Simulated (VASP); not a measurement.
Computed with AM05 GGA, VASP's PBE PAW potentials (set 64) (plane waves; VASP).

VASP ran on this input.

**KPOINTS**
```
kpoints
0
G
  8 8 8
0 0 0
```

### INCAR
```
ENCUT = 520   # plane-wave cut-off (eV)
LASPH = .TRUE.   # aspherical one-centre terms
LMAXMIX = 4
NELM = 100   # most electronic steps
ISMEAR = 1   # Methfessel-Paxton
LCHARG = .FALSE.
EDIFF = 1E-7
LWAVE = .FALSE.
ISIF = 2   # forces and stress, cell fixed
PREC = Accurate
ALGO = Normal   # blocked Davidson
SYSTEM = Mg2Sn
LREAL = .FALSE.
GGA = AM   # AM05
SIGMA = 0.1
```

File POSCAR:
```
Mg2Sn
1.0
  0.0000000000   3.4462913398   3.4462913398
  3.4462913398   0.0000000000   3.4462913398
  3.4462913398   3.4462913398   0.0000000000
Mg Sn
2 1
Cartesian
  1.7231456699   1.7231456699   1.7231456699
  5.1694370097   5.1694370097   5.1694370097
  0.0000000000   0.0000000000   0.0000000000
```

POTCAR, in this order: Mg Sn_d (PBE.64 set). Program: vasp_std.

The resulting files:

OUTCAR:
```
 ion  position               nearest neighbor table
   1  0.250  0.250  0.250-   3 2.98   3 2.98   3 2.98   3 2.98   2 3.45   2 3.45   2 3.45   2 3.45
                             2 3.45   2 3.45
   2  0.750  0.750  0.750-   3 2.98   3 2.98   3 2.98   3 2.98   1 3.45   1 3.45   1 3.45   1 3.45
                             1 3.45   1 3.45
   3  0.000  0.000  0.000-   2 2.98   2 2.98   2 2.98   1 2.98   2 2.98   1 2.98   1 2.98   1 2.98
  LATTYP: Found a face centered cubic cell.
 ALAT       =     6.8925826796
 Subroutine PRICEL returns:
 Original cell was already a primitive cell.
 Subroutine GETGRP returns: Found 48 space group operations
The static configuration has the point symmetry O_h .
The dynamic configuration has the point symmetry O_h .
 Subroutine INISYM returns: Found 48 space group operations
 Subroutine IBZKPT returns following result:
 Found     29 irreducible k-points:

 Following reciprocal coordinates:
            Coordinates               Weight
  0.000000  0.000000  0.000000      1.000000
  0.125000  0.000000  0.000000      8.000000
  0.250000  0.000000  0.000000      8.000000
  0.375000  0.000000  0.000000      8.000000
  0.500000  0.000000  0.000000      4.000000
  0.125000  0.125000  0.000000      6.000000
...
```

**OSZICAR**
```
       N       E                     dE             d eps       ncg     rms          rms(c)
DAV:   1     0.860555445339E+02    0.86056E+02   -0.86061E+03   754   0.142E+03
DAV:   2    -0.980354813481E+00   -0.87036E+02   -0.85462E+02   774   0.298E+02
DAV:   3    -0.786571382001E+01   -0.68854E+01   -0.67902E+01   964   0.837E+01
DAV:   4    -0.803741324050E+01   -0.17170E+00   -0.17168E+00   900   0.144E+01
DAV:   5    -0.804376329996E+01   -0.63501E-02   -0.63499E-02  1010   0.264E+00    0.312E+00
DAV:   6    -0.777347256535E+01    0.27029E+00   -0.29175E-01   914   0.233E+00    0.170E+00
DAV:   7    -0.769864072044E+01    0.74832E-01   -0.22729E-01   929   0.322E+00    0.448E-01
DAV:   8    -0.769943646511E+01   -0.79574E-03   -0.16666E-02   859   0.167E+00    0.165E-01
DAV:   9    -0.769974937348E+01   -0.31291E-03   -0.15674E-03   899   0.504E-01    0.390E-02
DAV:  10    -0.769977662431E+01   -0.27251E-04   -0.13584E-04   876   0.766E-02    0.201E-02
DAV:  11    -0.769983104581E+01   -0.54421E-04   -0.14456E-04   789   0.950E-02    0.133E-02
DAV:  12    -0.769983187290E+01   -0.82710E-06   -0.43337E-06   939   0.201E-02    0.112E-02
DAV:  13    -0.769983183587E+01    0.37030E-07   -0.30517E-06   809   0.188E-02    0.172E-03
DAV:  14    -0.769983186037E+01   -0.24498E-07   -0.17255E-07   859   0.426E-03
   1 F= -.76998319E+01 E0= -.76999498E+01  d E =0.353861E-03
```

File OUTCAR:
```
------------------------ aborting loop because EDIFF is reached ----------------------------------------
  FORCE on cell =-STRESS in cart. coord.  units (eV):
  Direction    XX          YY          ZZ          XY          YZ          ZX
  --------------------------------------------------------------------------------------
  Total       -1.2267589     -1.2267589     -1.2267589     -0.0000000      0.0000000      0.0000000
  in kB      -24.0095399    -24.0095399    -24.0095399     -0.0000000      0.0000000      0.0000000
  external PRESSURE =     -24.0095399 kB  Pullay stress =       0.0000000 kB
  volume of cell :       81.86
      direct lattice vectors                 reciprocal lattice vectors
     0.000000000  3.446291340  3.446291340    -0.145083497  0.145083497  0.145083497
     3.446291340  0.000000000  3.446291340     0.145083497 -0.145083497  0.145083497
     3.446291340  3.446291340  0.000000000     0.145083497  0.145083497 -0.145083497
  FREE ENERGIE OF THE ION-ELECTRON SYSTEM (eV)
  ---------------------------------------------------
  free  energy   TOTEN  =        -7.6998318604 eV

  energy  without entropy=       -7.7001857213  energy(sigma->0) =       -7.69994981
```
(Selected blocks of OUTCAR.)

The compound is Mg2Sn in the antifluorite structure. This cell is one point of a volume scan, at 1.06 of the reference volume.
